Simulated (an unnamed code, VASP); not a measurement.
# SiGe in two plane-wave programs

Wanted: the spread between two codes on one cell, functional and k mesh. The cell is generated by rule, not measured, and may not be a known phase. The cell is taken from a series of runs on this material, whose earlier steps may have relaxed, scaled, displaced or heated it; both programs get it as it stands.

Method: plane waves, with VASP 6.6.1 beside it; r2SCAN, in the unnamed code.

## 1. The starting structure

It takes space group P6_3/mmc (No. 194, hexagonal). Conventional cell: a = 3.952 Å, b = 3.952 Å, c = 5.704 Å, α = 90.00°, β = 90.00°, γ = 120.00°. Ge has 3 Si at 2.28 Å nearest. Si has 3 Ge at 2.28 Å nearest. Farther neighbours are not listed.

Structure file:

```cif
data_structure
_symmetry_space_group_name_H-M 'P6_3/mmc'
_symmetry_Int_Tables_number 194
_cell_length_a 3.9518
_cell_length_b 3.9518
_cell_length_c 5.7040
_cell_angle_alpha 90.000
_cell_angle_beta 90.000
_cell_angle_gamma 120.000
_cell_volume 77.15
loop_
_atom_site_label
_atom_site_type_symbol
_atom_site_symmetry_multiplicity
_atom_site_Wyckoff_symbol
_atom_site_fract_x
_atom_site_fract_y
_atom_site_fract_z
_atom_site_occupancy
Ge1 Ge 2 c 0.33333 0.66667 0.25000 1
Si1 Si 2 d 0.66667 0.33333 0.25000 1
```

## 2. The unnamed code: single point, r2SCAN, pair 1

The unnamed code runs on its default PAW (the set named soft_2) files.

With cell and atoms fixed, the geometry can't cause a difference; cores, projectors, grids and the points listed under the comparison can.

input.yaml reads:

```yaml
crystal:
  lattice:
    - [3.95185, 0.0, 0.0]
    - [-1.97592, 3.4224, 0.0]
    - [0.0, 0.0, 5.704]
  atoms:
    - { symbol: Ge, position: [0.333333, 0.666667, 0.25] }
    - { symbol: Ge, position: [0.666667, 0.333333, 0.75] }
    - { symbol: Si, position: [0.666667, 0.333333, 0.25] }
    - { symbol: Si, position: [0.333333, 0.666667, 0.75] }
kpoints:
  mp_grid: { grid: [6, 6, 4] }
hamiltonian:
  xc: r2scan
scf:
  occupations: { method: gaussian, width: 0.1 }
output:
  forces: true
  stress: true
  eigenvalues: true
```

Run with:

```
$ dft run input.yaml --threads 4 --pin off --max-ram 7168MiB --backend cpu --events-out ev --progress --plain --runs-dir out
```

Numbers of over 12 decimals in the logs are rounded to 6 here.

What it wrote:

```text
Warning: the atoms were moved onto the symmetric positions of the space group found under crystal.symmetry.tolerance 1.0e-5 (fractional; no operation is sought that the atoms, as they stand in a round, miss by more than twice it, and no atom is moved by as much as it), and the run uses the moved positions. Before a round's move an operation carried an atom to 3.95e-6 Å from where it should land, the largest such dist [...]
Engine: dft, aarch64-unknown-linux-gnu
Pseudopotentials: kind: paw
Pseudopotential: Ge, paw, valence charge 14, recommended cutoff 500 eV (meta_gga), Ge.paw
Pseudopotential: Si, paw, valence charge 4, recommended cutoff 500 eV (meta_gga), Si.paw
Functional definition: r2SCAN
  parameter k0 = 0.174
  parameter k1 = 0.065
  parameter a1 = 4.9479
  exchange = r2scan_x(k0 = k0, k1 = k1, a1 = a1)
  correlation = r2scan_c
Crystal: 4 atoms, lattice volume = 77.146 Å³
Basis set: ecut = 500 eV, 1947 PW (Γ), exchange–correlation on 120×120×180 points (64 copies of the dense FFT grid, shifted against one another)
Bands: 22, of which v1, the nominal top of the filled ones, is band 18 counted from 1 (17 counted from 0)
Symmetry: 24 space group operations
Space group: P63/mmc (ITA 194), of the structure as read, at distance tolerance 4.3e-5 Å
k-points: 21 of 144
Non-local potential: Ge, projectors of the file, l = 0: 2, l = 1: 2, l = 2: 3, l = 3: 1
Non-local potential: Si, projectors of the file, l = 0: 2, l = 1: 2, l = 2: 2
PAW form: soft (Blöchl's): semilocal exchange-correlation on the pseudo side does not see the compensation charge
PAW frozen core: Ge, regenerated for the run's functional (the file was generated under x = pbe(κ = 0.804, μ = 0.219515), c = pbe(β = 0.066725))
PAW frozen core: Si, regenerated for the run's functional (the file was generated under x = pbe(κ = 0.804, μ = 0.219515), c = pbe(β = 0.066725))
PAW one-centre angular grid: Ge, 590 points (default); XC on 160 Gauss nodes
PAW one-centre angular grid: Si, 302 points (default); XC on 160 Gauss nodes
Initial density: superposition of atomic densities (neutral atoms: chi_scale 0, normalization atom), corrected by the library's trained network
Initial wavefunctions: pseudopotential atomic-orbital guess
Functional: x = r2scan, c = r2scan; τ floored in thin density (d = 2e-4 eV/Å³)
SCF iter   1: F=—  HF=-9881.794990 eV  |F-HF|=—  |Δ(HF+E_count)|=         —  Δρ=6.58e-3  dr2=3.38e-2  dr2_τ=1.70e-2  ethr=1.77e-3  ⟨swp⟩=5.9  Hψ=2183  notcnv=0
preconditioner: auto → LDOS  [metal: Δε(μ)=0.068 eV  Ē_g=8.681 eV  σ=0.100 eV  W_gap=0.37  n_scr=22 (ndim 8)  ℏωp=16.9 eV  f_vac=0.011  D(μ)=1.63/eV (n_scr^D=8)  β→1.0]
SCF iter   2: F=—  HF=-9881.832730 eV  |F-HF|=—  |Δ(HF+E_count)|=   3.77e-2  Δρ=4.92e-3  dr2=1.32e-2  dr2_τ=1.03e-4  ethr=9.38e-5  ⟨swp⟩=2.0  Hψ=1091  notcnv=0  defer=1
SCF iter   3: F=—  HF=-9881.816505 eV  |F-HF|=—  |Δ(HF+E_count)|=   1.62e-2  Δρ=1.03e-3  dr2=5.91e-4  dr2_τ=1.06e-5  ethr=3.66e-5  ⟨swp⟩=2.0  Hψ=920  notcnv=0  defer=1
SCF iter   4: F=—  HF=-9881.816500 eV  |F-HF|=—  |Δ(HF+E_count)|=   5.09e-6  Δρ=1.78e-4  dr2=2.57e-5  dr2_τ=1.52e-7  ethr=1.64e-6  ⟨swp⟩=2.0  Hψ=841  notcnv=0  defer=1
SCF iter   5: F=—  HF=-9881.816506 eV  |F-HF|=—  |Δ(HF+E_count)|=   5.74e-6  Δρ=3.47e-5  dr2=7.60e-7  dr2_τ=6.45e-9  ethr=7.14e-8  ⟨swp⟩=3.0  Hψ=842  notcnv=0  defer=1
SCF iter   6: F=-9881.816506 eV  HF=-9881.816506 eV  |F-HF|=3.44e-10  |Δ(HF+E_count)|=   6.10e-7  Δρ=3.77e-6  dr2=1.12e-8  dr2_τ=8.30e-11  ethr=2.78e-10  ⟨swp⟩=6.2  Hψ=2253  notcnv=0
SCF 1 converged in 6 iterations: F = -9881.816506 eV  dr2 = 1.12e-8
  greatest PAW one-centre occupation: 0.998 electrons in one spin orbital (limit 2), on the Ge atom at site 1 (counted from 0), in its partial waves of l = 2
SCF converged after 6 iterations
Free energy (F): -9881.816506 eV
Harris-Foulkes:  -9881.816506 eV  (|F-HF|=3.44e-10)
Internal energy: -9881.808412 eV  (E = F + TS)
E sigma→0 (E₀):  -9881.812459 eV
Entropy (-TS):   -0.008094 eV (-2.023 meV/atom)
Fermi energy:    8.761773 eV
--- Per-component energies (eV) ---
  E_band       = -287.689265
  E_kinetic    = 307.091573
  E_local      = -5148.802976  (includes V_loc(G=0)·N_el)
  E_nonlocal   = 890.852815
  E_hartree    = 2272.450628
  E_xc         = -243.321302
  E_vxc        = -238.732086  (∫ρ·V_xc dr)
  E_paw        = -5106.373892  (= ΣΔE_a)
  E_vpaw       = -654.949090  (= ΣTr[D̂ρ^β])
  E_aug_tail   = 0.000037  (compensation charges beyond the density's cutoff)
  E_vtau       = 11.948962  (kinetic-family band-sum trace: ∫τ·v_τ [+ j·A + Jᵃ·Aᵃ] dr)
  E_ewald      = -2851.380898
  E_core_change = -2.324397  (= ΣΔE_core)
  E_smearing   = -0.008094  (= −TS)
  E_closure    = -0.000000  (closes the sum)
  Σ components = -9881.816506   (vs F -9881.816506, Δ=0.00e0)
--- Forces (eV/Å), atoms counted from 1 ---
  atom   1  Ge     0.00000000    -0.00000000     0.00000000
  atom   2  Ge     0.00000000     0.00000000     0.00000000
  atom   3  Si     0.00000000     0.00000000     0.00000000
  atom   4  Si    -0.00000000    -0.00000000     0.00000000
  max |Σ_I F_I| component: 4.63e-18 eV/Å
--- Stress (GPa, compression-positive) ---
       12.419437      -0.000000       0.000000
       -0.000000      12.419437       0.000000
        0.000000       0.000000       1.358217
  P = ⅓ Tr σ = 8.7324 GPa (87.324 kbar)
--- Band table (eV; the first three rows and the last of 21) ---
  k-point 0: bands = [... 14 lower, 5.8889, 7.0544, 7.8905, 7.8905, 10.6793, 10.6793, 11.2300, 11.7017]
  k-point 1: bands = [... 14 lower, 6.1086, 7.3352, 7.4863, 7.4863, 9.4612, 9.8735, 10.9175, 10.9175]
  k-point 2: bands = [... 14 lower, 6.7144, 6.7144, 6.7144, 6.7144, 8.1808, 8.1808, 11.5947, 11.5947]
  k-point 20: bands = [... 14 lower, 3.3764, 3.3764, 9.2180, 9.2180, 9.4076, 9.4076, 14.2308, 14.2308]
```

Wall time 1.6 s (4 threads of Arm Neoverse V2, shared host).

Reading the cycles: dr2 is the Hartree energy of the density residual (eV), the measure of convergence; HF is the Harris–Foulkes estimate of the energy, which meets the free energy F at convergence.

The run ends at a pressure of 8.73 GPa.

## 3. VASP: single point, r2SCAN, pair 1

The same cell, functional, mesh and smearing now go to VASP, with its own data sets.

Lines of VASP's logs that name or quote its potential files are left out.

INCAR reads:

```
SYSTEM = SiGe
PREC = Accurate
ENCUT = 550
EDIFF = 1E-06
NELM = 120
ISMEAR = 0
SIGMA = 0.1
LREAL = .FALSE.
ALGO = Normal
METAGGA = R2SCAN
LASPH = .TRUE.
NBANDS = 24
LORBIT = 11
LWAVE = .FALSE.
LCHARG = .FALSE.
ISIF = 2
GGA_COMPAT = .FALSE.
LMIXTAU = .TRUE.
KPAR = 2
```

POSCAR reads:

```
SiGe
1.0
    3.9518500000      0.0000000000      0.0000000000
   -1.9759200000      3.4224000000      0.0000000000
    0.0000000000      0.0000000000      5.7040000000
Ge Si
2 2
Direct
    0.3333343333      0.6666676667      0.2500000000
    0.6666676667      0.3333343333      0.7500000000
    0.6666676667      0.3333343333      0.2500000000
    0.3333343333      0.6666676667      0.7500000000
```

KPOINTS reads:

```
Automatic mesh
0
Gamma
6 6 4
0 0 0
```

Potentials, in the order of the species: Ge_d and Si (PBE family, release 64).

Run with:

```
$ mpirun -np 2 vasp_std
```

What it wrote:

```text
[banner, memory and clock lines left out]
running    2 mpi-ranks, on    1 nodes
 distrk:  each k-point on    1 cores,    2 groups
 distr:  one band on    1 cores,    1 groups

 POSCAR found type information on POSCAR GeSi
 POSCAR found :  2 types and       4 ions
|                                                                             |
|               ----> ADVICE to this user running VASP <----                  |
|                                                                             |
|     You enforced a specific xc type in the INCAR file but a different       |
|     [... a line on the potential file left out ...]
|     I HOPE YOU KNOW WHAT YOU ARE DOING!                                     |
|                                                                             |

 LDA part: xc-table for (None), standard interpolation
 POSCAR, INCAR and KPOINTS ok, starting setup
 FFT: planning ... GRIDC
 FFT: planning ... GRID_SOFT
 FFT: planning ... GRID
 WAVECAR not read
 entering main loop
       N       E                     dE             d eps       ncg     rms          rms(c)
DAV:   1     0.244288858992E+03    0.24429E+03   -0.19255E+04  1176   0.352E+03
DAV:   2    -0.536830935386E+01   -0.24966E+03   -0.24355E+03  1024   0.728E+02
DAV:   3    -0.456389203523E+02   -0.40271E+02   -0.40012E+02  1248   0.164E+02
DAV:   4    -0.470784999662E+02   -0.14396E+01   -0.14386E+01  1152   0.352E+01
DAV:   5    -0.471108042185E+02   -0.32304E-01   -0.32300E-01  1288   0.587E+00    0.692E+00
DAV:   6    -0.444437921458E+02    0.26670E+01   -0.41372E-01  1144   0.950E+00    0.432E+00
DAV:   7    -0.413679094909E+02    0.30759E+01   -0.74395E-01  1136   0.801E+00    0.761E-01
DAV:   8    -0.428642074739E+02   -0.14963E+01   -0.61745E-01  1072   0.563E+00    0.316E-01
DAV:   9    -0.431010982660E+02   -0.23689E+00   -0.76993E-02  1224   0.188E+00    0.301E-01
DAV:  10    -0.431473145660E+02   -0.46216E-01   -0.11063E-01  1024   0.250E+00    0.217E-01
DAV:  11    -0.431399642795E+02    0.73503E-02   -0.39477E-02  1024   0.149E+00    0.175E-01
DAV:  12    -0.431561685196E+02   -0.16204E-01   -0.11387E-02  1064   0.831E-01    0.915E-02
DAV:  13    -0.431551345343E+02    0.10340E-02   -0.61359E-04  1224   0.204E-01    0.630E-02
DAV:  14    -0.431556747413E+02   -0.54021E-03   -0.27761E-04  1256   0.108E-01    0.404E-02
DAV:  15    -0.431562216184E+02   -0.54688E-03   -0.25832E-04  1240   0.127E-01    0.245E-02
DAV:  16    -0.431563766256E+02   -0.15501E-03   -0.27718E-04  1160   0.110E-01    0.894E-03
DAV:  17    -0.431563968212E+02   -0.20196E-04   -0.52897E-05  1104   0.729E-02    0.167E-02
DAV:  18    -0.431564005223E+02   -0.37011E-05   -0.43984E-05  1088   0.558E-02    0.408E-03
DAV:  19    -0.431564007816E+02   -0.25930E-06   -0.40592E-06  1120   0.139E-02
   1 F= -.43156401E+02 E0= -.43152361E+02  d E =-.807922E-02
```

Parts of OUTCAR (step 3):

```text
ion  position               nearest neighbor table
   1  0.333  0.667  0.250-   3 2.28   3 2.28   3 2.28   4 2.85   4 2.85
   2  0.667  0.333  0.750-   4 2.28   4 2.28   4 2.28   3 2.85   3 2.85
   3  0.667  0.333  0.250-   1 2.28   1 2.28   1 2.28   2 2.85   2 2.85
   4  0.333  0.667  0.750-   2 2.28   2 2.28   2 2.28   1 2.85   1 2.85

  LATTYP: Found a hexagonal cell.
 ALAT       =     3.9518500000
 C/A-ratio  =     1.4433746220

 Subroutine GETGRP returns: Found 24 space group operations
 (whereof 12 operations were pure point group operations)

The static configuration has the point symmetry D_3d.
 The point group associated with its full space group is D_6h.

 Found     21 irreducible k-points:

   k-points           NKPTS =     21   k-points in BZ     NKDIM =     21   number of bands    NBANDS=     24

   dimension x,y,z NGX =    30 NGY =   30 NGZ =   48
   dimension x,y,z NGXF=    60 NGYF=   60 NGZF=   96

   ENCUT  =  550.0 eV  40.42 Ry    6.36 a.u.   7.56  7.56 10.91*2*pi/ulx,y,z

   NELECT =      36.0000    total number of electrons

 k-points in reciprocal lattice and weights: Automatic mesh
   0.00000000  0.00000000  0.00000000       0.007
   0.16666667 -0.00000000  0.00000000       0.042
   0.33333333  0.00000000  0.00000000       0.042
   0.50000000 -0.00000000  0.00000000       0.021
   0.16666667  0.16666667  0.00000000       0.042
   0.33333333  0.16666667  0.00000000       0.083
   0.33333333  0.33333333  0.00000000       0.014
   0.00000000  0.00000000  0.25000000       0.014
   0.16666667 -0.00000000  0.25000000       0.083
[...]
0.33333333  0.16666667  0.50000000       0.083
   0.33333333  0.33333333  0.50000000       0.014

 average (electrostatic) potential at core
       1 -77.8467       2 -77.8468       3 -86.4179       4 -86.4180

 E-fermi :   6.4459

 k-point     1 :       0.0000    0.0000    0.0000
  band No.  band energies     occupation
    ...
     14       3.5800      2.00000
     15       3.5800      2.00000
     16       4.7319      2.00000
     17       5.5827      2.00000
     18       5.5827      2.00000
     19       8.3728      0.00000
     20       8.3728      0.00000
     21       8.9022      0.00000
     22       9.3700      0.00000
     23      10.3099      0.00000
    ...

 k-point     2 :       0.1667   -0.0000    0.0000
  band No.  band energies     occupation
    ...
     14       1.0139      2.00000
     15       3.0413      2.00000
     16       3.7139      2.00000
     17       5.1037      2.00000
     18       6.3441      1.85006
     19       7.5340      0.00000
     20       8.8013      0.00000
     21       9.5880      0.00000
     22       9.8661      0.00000
     23      10.5619      0.00000
    ...

 k-point     3 :       0.3333    0.0000    0.0000
  band No.  band energies     occupation
    ...
     15       1.1349      2.00000
     16       2.2929      2.00000
     17       4.4066      2.00000
     18       5.2965      2.00000
     19       5.8800      2.00000
     20       9.2228      0.00000
     21      11.3600      0.00000
     22      11.7801      0.00000
     23      11.7836      0.00000
     24      12.3612      0.00000

  Total        5.9762039      5.9761952      0.6248966      0.0000087      0.0000000      0.0000000
  in kB      124.1152809    124.1151002     12.9780077      0.0001813      0.0000000      0.0000000
  external PRESSURE =      87.0694630 kB  Pullay stress =       0.0000000 kB

  energy-cutoff  :      550.00
  volume of cell :       77.15
      direct lattice vectors                 reciprocal lattice vectors
     3.951850000  0.000000000  0.000000000     0.253046042  0.146095937  0.000000000
    -1.975920000  3.422400000  0.000000000     0.000000000  0.292192613  0.000000000
     0.000000000  0.000000000  5.704000000     0.000000000  0.000000000  0.175315568

 POSITION                                       TOTAL-FORCE (eV/Angst)
 -----------------------------------------------------------------------------------
      0.00001      2.28160      1.42600        -0.000000     -0.000000      0.000000
      1.97593      1.14080      4.27800         0.000000      0.000000      0.000000
      1.97593      1.14080      1.42600        -0.000000      0.000000      0.000000
      0.00001      2.28160      4.27800        -0.000000      0.000000      0.000000
 -----------------------------------------------------------------------------------
    total drift:                               -0.000959     -0.001661      0.000002

  FREE ENERGIE OF THE ION-ELECTRON SYSTEM (eV)
  ---------------------------------------------------
  free  energy   TOTEN  =       -43.1564007816 eV

  energy  without entropy=      -43.1483215570  energy(sigma->0) =      -43.15236117

 total charge
# of ion       s       p       d       tot
------------------------------------------
    1        1.123   1.380  10.054  12.557
    2        1.123   1.380  10.054  12.557
    3        0.782   0.899   0.000   1.681
    4        0.782   0.899   0.000   1.681
--------------------------------------------------
tot          3.811   4.559  20.107  28.477

[... 3 further parts left out ...]
```

The run ends at a pressure of 8.71 GPa.

## 4. Differences

Known differences besides the potentials themselves: VASP keeps PBE cores, the unnamed code makes them for the functional; the cutoff is 500 eV in the unnamed code and 550 eV in VASP. Total energies have different zeros and are not compared.

Both answers:

| quantity | unnamed code | VASP | difference |
| --- | --- | --- | --- |
| pressure (GPa) | 8.73 | 8.71 | +0.03 |

## 5. VASP: single point, r2SCAN, pair 2

With cell and atoms fixed, the geometry can't cause a difference; cores, projectors, grids and the points listed under the comparison can. The cell compared in this pair holds 83.43 Å³, against 77.15 Å³ for the pair before.

INCAR, as its differences from that of step 3:

```diff
@@ -5,4 +5,4 @@
 NELM = 120
-ISMEAR = 0
-SIGMA = 0.1
+ISMEAR = 1
+SIGMA = 0.2
 LREAL = .FALSE.
```

POSCAR reads:

```
SiGe
1.0
    4.2174392190     -0.0000030808      0.0000000000
   -2.1087169415      3.6524110430      0.0000000000
    0.0000000000      0.0000000000      5.4161343387
Ge Si
2 2
Direct
    0.3333333334      0.6666666668      0.2442883848
    0.6666666668      0.3333333334      0.7442883848
    0.6666666668      0.3333333334      0.2647706824
    0.3333333334      0.6666666668      0.7647706824
```

KPOINTS reads:

```
Automatic mesh
0
Gamma
12 12 8
0 0 0
```

Run with:

```
$ mpirun -np 2 vasp_std
```

What it wrote:

```text
[banner, memory and clock lines left out]
running    2 mpi-ranks, on    1 nodes
[...]
[... a notice as in an earlier step ...]

 LDA part: xc-table for (None), standard interpolation
 POSCAR, INCAR and KPOINTS ok, starting setup
[...]
entering main loop
       N       E                     dE             d eps       ncg     rms          rms(c)
DAV:   1     0.246745501873E+03    0.24675E+03   -0.19176E+04  5272   0.343E+03
DAV:   2    -0.513158508708E+01   -0.25188E+03   -0.24529E+03  4600   0.730E+02
DAV:   3    -0.458278617458E+02   -0.40696E+02   -0.40325E+02  5792   0.164E+02
DAV:   4    -0.474148650232E+02   -0.15870E+01   -0.15858E+01  5320   0.367E+01
[...]
DAV:  17    -0.434634188068E+02   -0.90118E-05   -0.25071E-05  4472   0.340E-02    0.573E-03
DAV:  18    -0.434634230946E+02   -0.42877E-05   -0.27918E-06  4528   0.115E-02    0.184E-03
DAV:  19    -0.434634225271E+02    0.56751E-06   -0.21168E-06  4216   0.155E-02
   1 F= -.43463423E+02 E0= -.43463651E+02  d E =0.684546E-03
```

Hardware: 2 MPI ranks of Intel Xeon 6975P-C (Granite Rapids), shared host.

From OUTCAR (step 5):

```text
  Total       -0.2541360     -0.2541360      0.6997177      0.0000000      0.0000000      0.0000000
  in kB       -4.8804400     -4.8804400     13.4374142      0.0000000      0.0000000      0.0000000
  external PRESSURE =       1.2255114 kB  Pullay stress =       0.0000000 kB

 POSITION                                       TOTAL-FORCE (eV/Angst)
 -----------------------------------------------------------------------------------
      0.00000      2.43494      1.32310        -0.000000      0.000000     -0.102481
      2.10872      1.21747      4.03117         0.000000      0.000000     -0.102481
      2.10872      1.21747      1.43403        -0.000000     -0.000000      0.102481
      0.00000      2.43494      4.14210         0.000000      0.000000      0.102481
 -----------------------------------------------------------------------------------
    total drift:                               -0.000001     -0.000001     -0.008577

  FREE ENERGIE OF THE ION-ELECTRON SYSTEM (eV)
  ---------------------------------------------------
  free  energy   TOTEN  =       -43.4634225271 eV

  energy  without entropy=      -43.4641070730  energy(sigma->0) =      -43.46365071

[... 3 further parts left out ...]
[key lines of the parts left out:]
E-fermi :   5.4336
```

The run ends at a pressure of 0.12 GPa, with forces up to 0.10 eV/Å.

[end of part 1 of 2]

[Lines on the potential files, build, host, timing and source positions are cut from VASP's logs without a mark.]

[Logs are printed without paths, hosts, clocks, repeated set-up lines and the standing remarks that a program may print on its own settings, such as how far it seeks lower states.]

[Hosts, paths, dates, database ids (printed as entryN), source tags and the programs' standing remarks are cut or masked in the printed files.]

[VASP runs that did not converge can be left out without a line of their own.]
